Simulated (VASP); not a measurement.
These are PBE GGA, VASP's PBE PAW potentials (set 64) (plane waves; VASP 6.6.1) values and carry that method's errors.

Input for VASP

**KPOINTS**
```
Automatic mesh
0
Gamma
1 1 1
0 0 0
```

### INCAR
```
SYSTEM  =  BC32Si31
PREC  =  Normal; ENCUT  =  400; LREAL  =  Auto
LASPH  =  .TRUE.; ISYM  =  0; NELECT  =  253.0
EDIFF  =  1E-5; NELM  =  100; NELMIN  =  4
ALGO  =  Fast
ISMEAR  =  0; SIGMA  =  0.05
GGA  =  PE
ISPIN  =  2; MAGMOM  =  64*0.0156; NUPDOWN  =  1
IBRION  =  2; NSW  =  60; ISIF  =  2
EDIFFG  =  -0.03
LWAVE  =  .FALSE.; LCHARG  =  .FALSE.; LORBIT  =  10
```

### POSCAR
```
BC32Si31
1.0
  8.7583314355   0.0000000000   0.0000000000
  0.0000000000   8.7583314355   0.0000000000
  0.0000000000   0.0000000000   8.7583314355
Si C B
31 32 1
direct
  0.5000000000   0.0000000000   0.0000000000
  0.7500000000   0.2500000000   0.0000000000
  0.7500000000   0.0000000000   0.2500000000
  0.0000000000   0.0000000000   0.0000000000
  0.2500000000   0.2500000000   0.0000000000
  0.5000000000   0.5000000000   0.0000000000
  0.7500000000   0.7500000000   0.0000000000
  0.2500000000   0.0000000000   0.2500000000
  0.5023210000   0.2556390000   0.2515680000
  0.7443200000   0.4950950000   0.2507830000
  0.5000000000   0.0000000000   0.5000000000
  0.7451240000   0.2475020000   0.4952490000
  0.7500000000   0.0000000000   0.7500000000
  0.0000000000   0.5000000000   0.0000000000
  0.2500000000   0.7500000000   0.0000000000
  0.0000000000   0.2500000000   0.2500000000
  0.2495340000   0.5005020000   0.2508780000
  0.5017060000   0.7554790000   0.2524830000
  0.0000000000   0.0000000000   0.5000000000
  0.2445250000   0.2455440000   0.4970800000
  0.7537180000   0.7494700000   0.5012080000
  0.2500000000   0.0000000000   0.7500000000
  0.5046120000   0.2502240000   0.7550110000
  0.7477730000   0.4970010000   0.7488680000
  0.0000000000   0.7500000000   0.2500000000
  0.0000000000   0.5000000000   0.5000000000
  0.2467700000   0.7485650000   0.4992440000
  0.0000000000   0.2500000000   0.7500000000
  0.2448210000   0.4976280000   0.7448060000
  0.5043120000   0.7546730000   0.7494530000
  0.0000000000   0.7500000000   0.7500000000
  0.6250000000   0.1250000000   0.1250000000
  0.8750000000   0.3750000000   0.1250000000
  0.8750000000   0.1250000000   0.3750000000
  0.1250000000   0.1250000000   0.1250000000
  0.3750000000   0.3750000000   0.1250000000
  0.6250000000   0.6250000000   0.1250000000
  0.8750000000   0.8750000000   0.1250000000
  0.3750000000   0.1250000000   0.3750000000
  0.6194760000   0.3708670000   0.3766670000
  0.8750000000   0.6250000000   0.3750000000
  0.6250000000   0.1250000000   0.6250000000
  0.8750000000   0.3750000000   0.6250000000
  0.8750000000   0.1250000000   0.8750000000
  0.1250000000   0.6250000000   0.1250000000
  0.3750000000   0.8750000000   0.1250000000
  0.1250000000   0.3750000000   0.3750000000
  0.3696710000   0.6215410000   0.3722810000
  0.6250000000   0.8750000000   0.3750000000
  0.1250000000   0.1250000000   0.6250000000
  0.3790660000   0.3693880000   0.6206950000
  0.6282760000   0.6215820000   0.6243370000
  0.8750000000   0.8750000000   0.6250000000
  0.3750000000   0.1250000000   0.8750000000
  0.6250000000   0.3750000000   0.8750000000
  0.8750000000   0.6250000000   0.8750000000
  0.1250000000   0.8750000000   0.3750000000
  0.1250000000   0.6250000000   0.6250000000
  0.3750000000   0.8750000000   0.6250000000
  0.1250000000   0.3750000000   0.8750000000
  0.3750000000   0.6250000000   0.8750000000
  0.6250000000   0.8750000000   0.8750000000
  0.1250000000   0.8750000000   0.8750000000
  0.4976020000   0.5004570000   0.4955750000
```

POTCAR, in this order: Si C B (PBE.64 set). Program: vasp_gam.

The run wrote:

**OSZICAR**
```
...
RMM:   9    -0.492486267059E+03   -0.29826E-05   -0.51375E-05   506   0.174E-02
   2 F= -.49248627E+03 E0= -.49245930E+03  d E =-.805966E+00  mag=     1.0000
       N       E                     dE             d eps       ncg     rms          rms(c)
DAV:   1    -0.492529852655E+03   -0.43589E-01   -0.50126E+00   728   0.562E+00    0.618E-01
RMM:   2    -0.492534534638E+03   -0.46820E-02   -0.12035E-01   636   0.863E-01    0.315E-01
RMM:   3    -0.492533245496E+03    0.12891E-02   -0.20661E-02   636   0.337E-01    0.130E-01
RMM:   4    -0.492533467532E+03   -0.22204E-03   -0.47543E-03   649   0.149E-01    0.600E-02
RMM:   5    -0.492533512163E+03   -0.44632E-04   -0.81548E-04   671   0.645E-02    0.310E-02
RMM:   6    -0.492533526120E+03   -0.13957E-04   -0.17297E-04   650   0.303E-02    0.137E-02
RMM:   7    -0.492533529034E+03   -0.29140E-05   -0.33269E-05   453   0.138E-02
   3 F= -.49253353E+03 E0= -.49250406E+03  d E =-.853228E+00  mag=     1.0000
       N       E                     dE             d eps       ncg     rms          rms(c)
DAV:   1    -0.492752904178E+03   -0.21938E+00   -0.37674E+01   666   0.154E+01    0.155E+00
RMM:   2    -0.492769679774E+03   -0.16776E-01   -0.65482E-01   636   0.199E+00    0.710E-01
RMM:   3    -0.492763606008E+03    0.60738E-02   -0.12561E-01   636   0.792E-01    0.382E-01
RMM:   4    -0.492764446989E+03   -0.84098E-03   -0.23709E-02   656   0.329E-01    0.214E-01
RMM:   5    -0.492764553187E+03   -0.10620E-03   -0.45215E-03   652   0.153E-01    0.676E-02
RMM:   6    -0.492764667226E+03   -0.11404E-03   -0.10910E-03   675   0.720E-02    0.364E-02
RMM:   7    -0.492764671588E+03   -0.43617E-05   -0.27848E-04   660   0.345E-02    0.231E-02
RMM:   8    -0.492764678352E+03   -0.67640E-05   -0.66624E-05   538   0.174E-02
   4 F= -.49276468E+03 E0= -.49274718E+03  d E =-.231149E+00  mag=     1.0000
       N       E                     dE             d eps       ncg     rms          rms(c)
DAV:   1    -0.492768076696E+03   -0.34051E-02   -0.71386E-01   760   0.213E+00    0.189E-01
RMM:   2    -0.492768416036E+03   -0.33934E-03   -0.12091E-02   636   0.265E-01    0.951E-02
RMM:   3    -0.492768291571E+03    0.12447E-03   -0.25647E-03   638   0.109E-01    0.389E-02
RMM:   4    -0.492768330009E+03   -0.38438E-04   -0.53383E-04   673   0.468E-02    0.254E-02
RMM:   5    -0.492768331134E+03   -0.11250E-05   -0.78035E-05   577   0.202E-02
   5 F= -.49276833E+03 E0= -.49275245E+03  d E =-.234802E+00  mag=     1.0000
       N       E                     dE             d eps       ncg     rms          rms(c)
DAV:   1    -0.492796675139E+03   -0.28345E-01   -0.65521E+00   672   0.682E+00    0.746E-01
RMM:   2    -0.492803793832E+03   -0.71187E-02   -0.15450E-01   636   0.100E+00    0.369E-01
RMM:   3    -0.492802038565E+03    0.17553E-02   -0.24805E-02   638   0.380E-01    0.172E-01
RMM:   4    -0.492802110178E+03   -0.71613E-04   -0.66737E-03   647   0.173E-01    0.709E-02
RMM:   5    -0.492802200376E+03   -0.90198E-04   -0.11645E-03   674   0.736E-02    0.427E-02
RMM:   6    -0.492802214566E+03   -0.14190E-04   -0.20575E-04   652   0.337E-02    0.160E-02
RMM:   7    -0.492802218677E+03   -0.41116E-05   -0.38337E-05   468   0.147E-02
   6 F= -.49280222E+03 E0= -.49279268E+03  d E =-.338875E-01  mag=     1.0000
       N       E                     dE             d eps       ncg     rms          rms(c)
DAV:   1    -0.492804318313E+03   -0.21037E-02   -0.26550E-01   696   0.137E+00    0.148E-01
RMM:   2    -0.492804594494E+03   -0.27618E-03   -0.61945E-03   636   0.200E-01    0.734E-02
RMM:   3    -0.492804519013E+03    0.75481E-04   -0.97812E-04   638   0.756E-02    0.337E-02
RMM:   4    -0.492804520606E+03   -0.15930E-05   -0.26081E-04   642   0.342E-02    0.136E-02
RMM:   5    -0.492804524190E+03   -0.35838E-05   -0.46882E-05   463   0.146E-02
   7 F= -.49280452E+03 E0= -.49279392E+03  d E =-.361931E-01  mag=     1.0000
       N       E                     dE             d eps       ncg     rms          rms(c)
DAV:   1    -0.492812152037E+03   -0.76314E-02   -0.11500E+00   680   0.286E+00    0.314E-01
RMM:   2    -0.492812438948E+03   -0.28691E-03   -0.20135E-02   636   0.360E-01    0.137E-01
RMM:   3    -0.492812148679E+03    0.29027E-03   -0.38091E-03   636   0.143E-01    0.547E-02
RMM:   4    -0.492812186942E+03   -0.38264E-04   -0.80382E-04   651   0.613E-02    0.276E-02
RMM:   5    -0.492812194522E+03   -0.75799E-05   -0.13789E-04   665   0.266E-02    0.151E-02
RMM:   6    -0.492812196058E+03   -0.15358E-05   -0.26546E-05   421   0.122E-02
   8 F= -.49281220E+03 E0= -.49280187E+03  d E =-.767187E-02  mag=     1.0000
       N       E                     dE             d eps       ncg     rms          rms(c)
DAV:   1    -0.492812274793E+03   -0.80271E-04   -0.14429E-02   744   0.320E-01    0.349E-02
RMM:   2    -0.492812279927E+03   -0.51338E-05   -0.26171E-04   636   0.407E-02    0.155E-02
RMM:   3    -0.492812277129E+03    0.27981E-05   -0.50393E-05   561   0.162E-02    0.663E-03
RMM:   4    -0.492812277568E+03   -0.43873E-06   -0.94501E-06   376   0.690E-03
   9 F= -.49281228E+03 E0= -.49280197E+03  d E =-.775338E-02  mag=     1.0000
       N       E                     dE             d eps       ncg     rms          rms(c)
DAV:   1    -0.492814809827E+03   -0.25327E-02   -0.35733E-01   636   0.157E+00    0.188E-01
RMM:   2    -0.492814984593E+03   -0.17477E-03   -0.73869E-03   636   0.217E-01    0.922E-02
RMM:   3    -0.492814881401E+03    0.10319E-03   -0.12345E-03   640   0.842E-02    0.381E-02
RMM:   4    -0.492814889239E+03   -0.78386E-05   -0.32341E-04   648   0.380E-02    0.165E-02
RMM:   5    -0.492814894664E+03   -0.54252E-05   -0.58746E-05   501   0.162E-02
  10 F= -.49281489E+03 E0= -.49280427E+03  d E =-.261710E-02  mag=     1.0000
       N       E                     dE             d eps       ncg     rms          rms(c)
DAV:   1    -0.492814939762E+03   -0.50523E-04   -0.75927E-03   760   0.229E-01    0.284E-02
RMM:   2    -0.492814944895E+03   -0.51337E-05   -0.17040E-04   636   0.330E-02    0.142E-02
RMM:   3    -0.492814943400E+03    0.14956E-05   -0.30591E-05   429   0.131E-02    0.630E-03
RMM:   4    -0.492814943607E+03   -0.20698E-06   -0.61600E-06   372   0.552E-03
  11 F= -.49281494E+03 E0= -.49280425E+03  d E =-.266604E-02  mag=     1.0000
       N       E                     dE             d eps       ncg     rms          rms(c)
DAV:   1    -0.492816064571E+03   -0.11212E-02   -0.15517E-01   652   0.102E+00    0.119E-01
RMM:   2    -0.492816030769E+03    0.33801E-04   -0.24898E-03   636   0.124E-01    0.568E-02
RMM:   3    -0.492815992115E+03    0.38655E-04   -0.52656E-04   643   0.507E-02    0.219E-02
RMM:   4    -0.492815997179E+03   -0.50642E-05   -0.11815E-04   649   0.228E-02    0.106E-02
RMM:   5    -0.492815998945E+03   -0.17655E-05   -0.19243E-05   404   0.973E-03
  12 F= -.49281600E+03 E0= -.49280537E+03  d E =-.105534E-02  mag=     1.0000
       N       E                     dE             d eps       ncg     rms          rms(c)
DAV:   1    -0.492816140666E+03   -0.14349E-03   -0.33563E-02   712   0.475E-01    0.550E-02
RMM:   2    -0.492816136150E+03    0.45156E-05   -0.55412E-04   636   0.585E-02    0.264E-02
RMM:   3    -0.492816128873E+03    0.72768E-05   -0.11871E-04   640   0.240E-02    0.104E-02
RMM:   4    -0.492816130035E+03   -0.11614E-05   -0.25808E-05   417   0.108E-02
  13 F= -.49281613E+03 E0= -.49280548E+03  d E =-.118643E-02  mag=     1.0000
       N       E                     dE             d eps       ncg     rms          rms(c)
DAV:   1    -0.492816614749E+03   -0.48588E-03   -0.92605E-02   680   0.779E-01    0.932E-02
RMM:   2    -0.492816614232E+03    0.51709E-06   -0.17030E-03   636   0.102E-01    0.452E-02
RMM:   3    -0.492816592896E+03    0.21336E-04   -0.30185E-04   641   0.400E-02    0.196E-02
RMM:   4    -0.492816595217E+03   -0.23211E-05   -0.83565E-05   577   0.185E-02
  14 F= -.49281660E+03 E0= -.49280574E+03  d E =-.465182E-03  mag=     1.0000
```

**OUTCAR**
```
------------------------ aborting loop because EDIFF is reached ----------------------------------------
  FORCE on cell =-STRESS in cart. coord.  units (eV):
  Direction    XX          YY          ZZ          XY          YZ          ZX
  --------------------------------------------------------------------------------------
  Total      -34.3954182    -34.0646396    -34.6844143     -5.6855981     -4.3315814     -1.0296005
  in kB      -82.0251530    -81.2363223    -82.7143421    -13.5588423    -10.3298242     -2.4553601
  external PRESSURE =     -81.9919391 kB  Pullay stress =       0.0000000 kB
  volume of cell :      671.84
      direct lattice vectors                 reciprocal lattice vectors
     8.758331436  0.000000000  0.000000000     0.114176999  0.000000000  0.000000000
     0.000000000  8.758331436  0.000000000     0.000000000  0.114176999  0.000000000
     0.000000000  0.000000000  8.758331436     0.000000000  0.000000000  0.114176999
  FREE ENERGIE OF THE ION-ELECTRON SYSTEM (eV)
  ---------------------------------------------------
  free  energy   TOTEN  =      -492.8165952172 eV

  energy  without entropy=     -492.7948872448  energy(sigma->0) =     -492.80574123

 total charge

# of ion       s       p       d       tot
------------------------------------------
    1        0.697   0.943   0.000   1.640
    2        0.697   0.956   0.000   1.653
    3        0.698   0.955   0.000   1.653
    4        0.697   0.954   0.000   1.652
    5        0.698   0.955   0.000   1.652
    6        0.697   0.959   0.000   1.656
    7        0.698   0.956   0.000   1.654
    8        0.698   0.955   0.000   1.652
    9        0.699   0.948   0.000   1.648
   10        0.699   0.950   0.000   1.649
   11        0.697   0.959   0.000   1.656
   12        0.698   0.951   0.000   1.649
   13        0.698   0.957   0.000   1.654
   14        0.697   0.943   0.000   1.640
   15        0.698   0.956   0.000   1.653
   16        0.698   0.955   0.000   1.652
   17        0.699   0.948   0.000   1.647
   18        0.699   0.950   0.000   1.648
   19        0.697   0.943   0.000   1.640
   20        0.699   0.949   0.000   1.648
   21        0.699   0.952   0.000   1.651
   22        0.698   0.956   0.000   1.653
   23        0.698   0.951   0.000   1.649
   24        0.699   0.953   0.000   1.652
   25        0.698   0.955   0.000   1.653
   26        0.697   0.959   0.000   1.656
   27        0.698   0.950   0.000   1.648
   28        0.697   0.956   0.000   1.653
   29        0.698   0.951   0.000   1.649
   30        0.699   0.952   0.000   1.651
   31        0.698   0.956   0.000   1.654
   32        0.834   1.683   0.000   2.517
   33        0.833   1.685   0.000   2.518
   34        0.833   1.684   0.000   2.517
   35        0.833   1.692   0.000   2.526
   36        0.835   1.696   0.000   2.531
   37        0.835   1.699   0.000   2.534
   38        0.833   1.693   0.000   2.526
   39        0.835   1.695   0.000   2.530
   40        0.833   1.637   0.000   2.469
   41        0.835   1.697   0.000   2.532
   42        0.834   1.701   0.000   2.535
   43        0.835   1.698   0.000   2.533
   44        0.833   1.693   0.000   2.526
   45        0.834   1.684   0.000   2.518
   46        0.833   1.685   0.000   2.518
   47        0.835   1.695   0.000   2.531
   48        0.833   1.639   0.000   2.472
   49        0.835   1.697   0.000   2.532
   50        0.834   1.683   0.000   2.517
   51        0.833   1.635   0.000   2.468
   52        0.836   1.621   0.000   2.456
   53        0.834   1.681   0.000   2.516
   54        0.833   1.684   0.000   2.517
   55        0.835   1.698   0.000   2.533
   56        0.834   1.681   0.000   2.516
   57        0.833   1.685   0.000   2.518
   58        0.835   1.700   0.000   2.535
   59        0.835   1.698   0.000   2.533
   60        0.833   1.684   0.000   2.518
   61        0.835   1.697   0.000   2.532
   62        0.834   1.681   0.000   2.516
   63        0.833   1.692   0.000   2.526
   64        0.616   1.105   0.000   1.722
--------------------------------------------------
tot         48.941  84.513   0.000 133.454

 magnetization (x)

# of ion       s       p       d       tot
------------------------------------------
    1       -0.001   0.001   0.000   0.000
    2       -0.000   0.000   0.000  -0.000
    3       -0.000   0.001   0.000   0.000
    4       -0.000   0.001   0.000   0.000
    5       -0.001   0.000   0.000  -0.000
    6       -0.001  -0.000   0.000  -0.001
    7       -0.001   0.001   0.000   0.001
    8       -0.001   0.000   0.000  -0.000
    9       -0.001   0.000   0.000  -0.001
   10       -0.001   0.001   0.000   0.001
   11       -0.001   0.000   0.000  -0.000
   12       -0.001   0.000   0.000  -0.000
   13       -0.001   0.001   0.000   0.000
   14       -0.001   0.001   0.000   0.000
   15       -0.000   0.001   0.000   0.000
   16       -0.001   0.000   0.000  -0.000
   17       -0.001   0.000   0.000  -0.000
...
```
(Selected blocks of OUTCAR.)

CONTCAR:
```
BC32Si31
   1.00000000000000
     8.7583314355000006    0.0000000000000000    0.0000000000000000
     0.0000000000000000    8.7583314355000006    0.0000000000000000
     0.0000000000000000    0.0000000000000000    8.7583314355000006
  Si              C               B
    31    32     1
Direct
     0.4991334892281192    0.9997011688024944    0.9993778194976348
     0.7491441825034569    0.2499065834941546    0.9993794571475025
     0.7490632168882573    0.9997440459190563    0.2496977055443914
     0.9994387038363891    0.9995742368497402    0.9994078306276686
     0.2497438921455706    0.2499892948457306    0.9991272259205578
     0.4995961660932907    0.4997429070769251    0.9989581807208860
     0.7489038748735791    0.7491993006317920    0.9990874991042782
     0.2498307448841375    0.9995611622501392    0.2497469946494929
     0.4992791223449851    0.2529688310750153    0.2524304306663946
     0.7456819422109071    0.4996818292420568    0.2524202968350818
     0.4996250313731296    0.9995698279926977    0.4996037622162771
     0.7455978878129688    0.2529893435292099    0.4994884283586968
     0.7489442657818055    0.9994183673579282    0.7488685813613239
     0.9994380793172977    0.4994118950483609    0.9993571731673334
     0.2497461808719997    0.7493017443694033    0.9993381945997739
     0.9992367980864139    0.2500029606205003    0.2497261672047402
     0.2524483849136184    0.4995802512761165    0.2523069848881733
     0.4994373554004999    0.7461052497200202    0.2524126835273571
     0.9994596978103881    0.9996978083743081    0.4990532923588912
     0.2526270918998147    0.2529743373958711    0.4991644279326311
     0.7458703865381613    0.7461568020042496    0.4987341533006888
     0.2497647132812761    0.9997612195502530    0.7489719499554759
     0.4995722033157151    0.2530075113506330    0.7455550258375903
     0.7458854820843942    0.4990222464113205    0.7458068184874048
     0.9994230297060166    0.7492909580984715    0.2496712801771369
     0.9991340909764374    0.4997394476602879    0.4996013601923108
     0.2525786825773413    0.7460153051630724    0.4993817962498593
     0.9994923853276464    0.2499371596418533    0.7490070552585618
     0.2525807453737637    0.4997388527815069    0.7455422347733622
     0.4988128917902273    0.7461785350439540    0.7457244097269372
     0.9991707974617868    0.7491900447435550    0.7488640721795442
     0.6250791399679297    0.1262517742492736    0.1267958275779579
     0.8740034442453668    0.3750911739326293    0.1266847139413889
     0.8740114461227660    0.1260949461869450    0.3757666482194164
     0.1253912859141924    0.1250399380503186    0.1256002587969522
     0.3755234361798676    0.3752529264776010    0.1255869932911843
     0.6247825229139674    0.6244893290880621    0.1250349756648048
     0.8749736518977856    0.8746743596209069    0.1254234950155258
     0.3755683295172877    0.1253517809268230    0.3756779028082763
     0.6163870324995392    0.3841239757911418    0.3848196539735183
     0.8748152883323437    0.6245139457334346    0.3752825144194495
     0.6250032698782713    0.1244549301396523    0.6251744164469365
     0.8750845835578145    0.3747123214806361    0.6252147847269665
     0.8751289862376200    0.1247010468292658    0.8752740563544962
     0.1266056492816739    0.6247797051332999    0.1267794976623598
     0.3754435302419638    0.8736154861036624    0.1267013239746496
     0.1254890852376311    0.3752543613952301    0.3756678930643777
     0.3848645962221755    0.6155623285531052    0.3850766682711513
     0.6248464591684886    0.8746053958357635    0.3753023567787553
     0.1266412332592592    0.1262514525106089    0.6251995531373585
     0.3844407231948889    0.3839429398283538    0.6167992301019356
     0.6185592500191115    0.6180807842464018    0.6187684969685066
     0.8741611798403109    0.8737762179181751    0.6250669277476577
     0.3755563403771495    0.1260645809401182    0.8742422725701595
     0.6250923481592314    0.3746618718028612    0.8752402155051208
     0.8742264652909372    0.6245411772163635    0.8744469570978690
     0.1265097720279930    0.8735974252429941    0.3756677587619859
     0.1248463493802106    0.6245468801558335    0.6250154301893249
     0.3751350027243814    0.8746879095695216    0.6250273965857908
     0.1264497382541582    0.3751375067807581    0.8741998261904373
     0.3750771168906720    0.6246063810932663    0.8749989103356995
     0.6248696468854660    0.8738173658390438    0.8743760101166662
     0.1252039503170265    0.8747083452400853    0.8751563819386849
     0.4951946292531226    0.4970072077671756    0.4943033592966662
```

At this cut-off the stress carries a Pulay error, which pulls relaxed volumes low. The cell is charged, with a uniform compensating background, so its total energy and pressure depend on the arbitrary zero of the potential, and the printed pressure is not a physical one. The total moment was held at 1 μB. The supercell is sampled at Γ alone, which is coarse: total energies, pressure and levels can be off, energies of defects by several tenths of an eV.

The cell is a supercell with a defect, built from SiC (zinc blende): B_Si, charge +2. Boron on silicon is an acceptor, and here the holes sit in the host's valence band: the spin is spread over all the carbon atoms. This is not a localised +2 state of the defect.
